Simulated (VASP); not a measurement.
Given:

```yaml
crystal:
  lattice:
    - [3.96253, 0.00000, 0.00000]
    - [0.00000, 3.96253, 0.00000]
    - [0.00000, 0.00000, 3.96253]
  atoms:
    - { symbol: Tl, position: [0.00000, 0.00000, 0.00000] }
    - { symbol: Br, position: [0.50000, 0.50000, 0.50000] }
```

These are optB86b-vdW, VASP's PBE PAW potentials (set 64) (plane waves; VASP) values and carry that method's errors. Run with 520 eV cut-off, Gaussian smearing of 0.050 eV, potentials Tl_d Br.

Unless said otherwise, spin-orbit coupling is left out, though it shifts the bands of the heavy elements here.

**Question.** Give the energies of bands 7 to 13 at the high-symmetry points, in eV from the valence-band maximum.

**Answer.** 
```csv
band,Γ,X,M,R
7,-4.73,-5.64,-3.84,-2.83
8,-1.33,-0.81,-2.99,-1.95
9,-1.33,-0.81,-2.99,-1.95
10,-1.33,0.00,-0.73,-1.95
11,7.04,1.82,4.87,2.08
12,7.04,5.72,4.87,2.08
13,7.22,5.72,7.35,2.08
```

The gap is direct, 1.82 eV, from the valence maximum at X to the conduction minimum at X.

The compound is TlBr in the CsCl type structure. It was relaxed first.
